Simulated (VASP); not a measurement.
# MoSeS in VASP: further runs, part 2 of 2

VASP 6.6.1. The steps go on from the part before.

## 4. Relaxation of cell and atoms, PBE, collinear spin, ferromagnetic start

Contents of INCAR:

```
ALGO = Normal
AMIX = 0.2
AMIX_MAG = 0.8
BMIX = 1E-4
BMIX_MAG = 1E-4
EDIFF = 1E-7
EDIFFG = -0.005
ENCUT = 600
GGA = PE
IBRION = 2
ISIF = 3
ISMEAR = 0
ISPIN = 2
KPAR = 4
LASPH = True
LATTICE_CONSTRAINTS = .TRUE. .TRUE. .FALSE.
LCHARG = False
LMAXMIX = 4
LORBIT = 11
LREAL = False
LWAVE = False
MAGMOM = 1 0 0
NELM = 150
NSW = 90
PREC = Accurate
SIGMA = 0.03
```

Contents of KPOINTS:

```
k-points
0
Gamma
  12 12 1
```

Contents of POSCAR:

```
MoSeS                                   
1.0
    3.2523569321      0.0000000000      0.0000000000
   -1.6261784660      2.8166237253      0.0000000000
    0.0000000000      0.0000000000     21.2290008000
  Mo              S               Se            
     1     1     1
Direct
     0.0000000000000000    0.0000000000000000    0.5028114914447033
     0.3333333300000021    0.6666666699999979    0.5747513062946428
     0.3333333300000021    0.6666666699999979    0.4224372022606540
```

Potentials or basis: VASP PAW PBE potentials, release 64 (Mo_sv, S, Se).

On the command line:

```sh
cat potpaw_PBE.64/Mo_sv/POTCAR potpaw_PBE.64/S/POTCAR potpaw_PBE.64/Se/POTCAR > POTCAR
mpirun -np 4 vasp_std > vasp.out
```

OUTCAR:

```text
AMIX = 0.2
   AMIX_MAG = 0.8
   EDIFF = 1E-7
   EDIFFG = -0.005
   ENCUT = 600
   GGA = PE
   IBRION = 2
   ISIF = 3
   ISMEAR = 0
   ISPIN = 2
   LASPH = True
   LORBIT = 11
   LREAL = False
   NELM = 150
   NSW = 90
   PREC = Accurate

 ion  position               nearest neighbor table
   1  0.000  0.000  0.503-   2 2.42   2 2.42   2 2.42   3 2.54   3 2.54   3 2.54
   2  0.333  0.667  0.575-   1 2.42   1 2.42   1 2.42
   3  0.333  0.667  0.422-   1 2.54   1 2.54   1 2.54

  LATTYP: Found a hexagonal cell.
 ALAT       =     3.2523569321
 C/A-ratio  =     6.5272666079

  Lattice vectors:

 A1 = (   3.2523569321,   0.0000000000,   0.0000000000)
 A2 = (  -1.6261784660,   2.8166237253,   0.0000000000)
 A3 = (   0.0000000000,   0.0000000000,  21.2290008000)

Analysis of symmetry for initial positions (statically):
=====================================================================
 Subroutine PRICEL returns:
 Original cell was already a primitive cell.

 Routine SETGRP: Setting up the symmetry group for a
 hexagonal supercell.

 Subroutine GETGRP returns: Found  6 space group operations
 (whereof  6 operations were pure point group operations)
 out of a pool of 24 trial point group operations.

The static configuration has the point symmetry C_3v.

Analysis of symmetry for dynamics (positions and initial velocities):
=====================================================================
 Subroutine PRICEL returns:
 Original cell was already a primitive cell.

 Routine SETGRP: Setting up the symmetry group for a
 hexagonal supercell.

 Subroutine GETGRP returns: Found  6 space group operations
 (whereof  6 operations were pure point group operations)
 out of a pool of 24 trial point group operations.

The dynamic configuration has the point symmetry C_3v.

Analysis of structural, dynamic, and magnetic symmetry:
=====================================================================
 Subroutine PRICEL returns:
[... 144 lines left out ...]

--------------------------------------- Ionic step        1  -------------------------------------------

 number of electron      26.0000001 magnetization      -0.0000095

 number of electron      26.0000001 magnetization       0.0000025

 Free energy of the ion-electron system (eV)
  ---------------------------------------------------
  ext. energy  EPLUGINS =         0.00000000
  ---------------------------------------------------
  free energy    TOTEN  =       -20.89460172 eV

  energy without entropy =      -20.89460172  energy(sigma->0) =      -20.89460172

------------------------ aborting loop because EDIFF is reached ----------------------------------------

  FORCE on cell =-STRESS in cart. coord.  units (eV):
  Direction    XX          YY          ZZ          XY          YZ          ZX
  --------------------------------------------------------------------------------------
  -------------------------------------------------------------------------------------
  Total       -0.0331728     -0.0331728     -0.0389982     -0.0000000      0.0000000      0.0000000
  in kB       -0.2732978     -0.2732978     -0.3212913     -0.0000000      0.0000000      0.0000000
  external PRESSURE =      -0.2892956 kB  Pullay stress =       0.0000000 kB
[... 65 lines left out ...]
 number of electron      26.0000001 magnetization       0.0000000

 number of electron      26.0000001 magnetization      -0.0000000

 Free energy of the ion-electron system (eV)
  ---------------------------------------------------
  ext. energy  EPLUGINS =         0.00000000
  ---------------------------------------------------
  free energy    TOTEN  =       -20.89461321 eV

  energy without entropy =      -20.89461321  energy(sigma->0) =      -20.89461321

 E-fermi :  -1.9691     XC(G=0):  -3.6642

 val. band max:       -2.1030220353   @ k =   0.0000   0.0000   0.0000
 cond. band min:      -0.5399930378   @ k =   0.3333   0.3333   0.0000
 fundamental gap:      1.5630289975
 Fermi energy:        -1.9691253739

 spin component 1

 k-point     1 :       0.0000    0.0000    0.0000
  band No.  band energies     occupation
      1     -62.9317      1.00000
      2     -37.0748      1.00000
      3     -36.8922      1.00000
      4     -36.8922      1.00000
      5     -16.2739      1.00000
      6     -14.9880      1.00000
[... 375 lines left out ...]
      4     -37.0065      1.00000
      5     -14.2065      1.00000
      6     -13.9801      1.00000
[... 10 lines left out ...]
     17       2.4968      0.00000
     18       4.8139      0.00000
 Fermi energy:        -1.9691253739

 spin component 2

 k-point     1 :       0.0000    0.0000    0.0000
  band No.  band energies     occupation
      1     -62.9317      1.00000
      2     -37.0748      1.00000
      3     -36.8922      1.00000
      4     -36.8922      1.00000
      5     -16.2739      1.00000
      6     -14.9880      1.00000
[... 418 lines left out ...]
  FREE ENERGIE OF THE ION-ELECTRON SYSTEM (eV)
  ---------------------------------------------------
  free  energy   TOTEN  =       -20.8946132115 eV

  energy  without entropy=      -20.8946132115  energy(sigma->0) =      -20.89461321

 reached required accuracy - stopping structural energy minimisation

 total charge

# of ion       s       p       d       tot
------------------------------------------
    1        2.278   6.196   3.923  12.397
    2        1.360   2.333   0.000   3.693
    3        1.480   2.328   0.062   3.869
--------------------------------------------------
tot          5.118  10.857   3.985  19.960

 magnetization (x)

# of ion       s       p       d       tot
------------------------------------------
    1        0.000  -0.000   0.000   0.000
    2        0.000  -0.000   0.000  -0.000
    3       -0.000  -0.000  -0.000  -0.000
--------------------------------------------------
tot          0.000  -0.000   0.000   0.000
```

OSZICAR:

```text
N       E                     dE             d eps       ncg     rms          rms(c)
DAV:   1     0.172493594209E+03    0.17249E+03   -0.13723E+04  1840   0.124E+03
[... 35 lines left out ...]
DAV:   4    -0.208946153482E+02    0.67674E-05   -0.42621E-05  1572   0.462E-02    0.633E-03
DAV:   5    -0.208946146051E+02    0.74315E-06   -0.81993E-06  1692   0.194E-02    0.517E-03
DAV:   6    -0.208946141252E+02    0.47992E-06   -0.12181E-06  1548   0.721E-03    0.383E-03
DAV:   7    -0.208946137025E+02    0.42269E-06   -0.50718E-07  1450   0.390E-03    0.211E-03
DAV:   8    -0.208946134705E+02    0.23201E-06   -0.62807E-08   808   0.183E-03    0.142E-03
DAV:   9    -0.208946132633E+02    0.20714E-06   -0.10708E-07   790   0.256E-03    0.612E-04
DAV:  10    -0.208946132115E+02    0.51813E-07   -0.25694E-08   684   0.104E-03
   3 F= -.20894613E+02 E0= -.20894613E+02  d E =-.114888E-04  mag=    -0.0000
```

Wall time 6 min (4 MPI ranks of Intel Xeon Platinum 8175M at 2.50GHz (Skylake/Cascade Lake), shared host); peak memory 0.59 GiB.

What came out:

```
Free energy                                           : -20.8946 eV
Relaxed volume                                        : 64.79 Å³/atom
Relaxed cell                                          : a = 3.251 Å, b = 3.251 Å, c = 21.229 Å, α = 90.00°, β = 90.00°, γ = 120.00°
Space group after relaxing (to 0.05 Å)                : P3m1 (No. 156)
Energy gained by relaxing                             : 0.0 meV/atom
Ionic steps                                           : 3
Band gap on the k mesh                                : 1.56 eV, indirect (least direct gap 1.57 eV)
Net moment                                            : 0.00 μB per cell
Valence electrons inside the program's atomic spheres : Mo 12.40; S 3.69; Se 3.87
```

Forces on the atoms (eV/Å):
```
Mo   0.000  0.000 -0.001
S    0.000  0.000  0.003
Se   0.000  0.000 -0.002
```

Final structure:
```xyz
3
Lattice="3.2514 0.0000 0.0000 -1.6257 2.8158 0.0000 0.0000 0.0000 21.2290" Properties=species:S:1:pos:R:3 pbc="T T T"
Mo    0.0000    0.0000   10.6743
S     0.0000    1.8772   12.2012
Se    0.0000    1.8772    8.9680
```

Levels at points of the mesh, in eV from the valence-band top:
Spin up:
```csv
k point,band 10,band 11,band 12,band 13,band 14,band 15,band 16,band 17
"(0.00, 0.00, 0.00)",-1.88,-1.19,-1.19,0.00,2.80,2.80,3.13,3.13
"(0.50, 0.00, 0.00)",-2.95,-1.86,-0.75,-0.61,2.08,2.50,3.68,4.17
```
Spin down:
```tsv
k point	band 11	band 12	band 13	band 14	band 15	band 16
(0.00, 0.00, 0.00)	-1.19	-1.19	0.00	2.80	2.80	3.13
(0.50, 0.00, 0.00)	-1.86	-0.75	-0.61	2.08	2.50	3.68
```
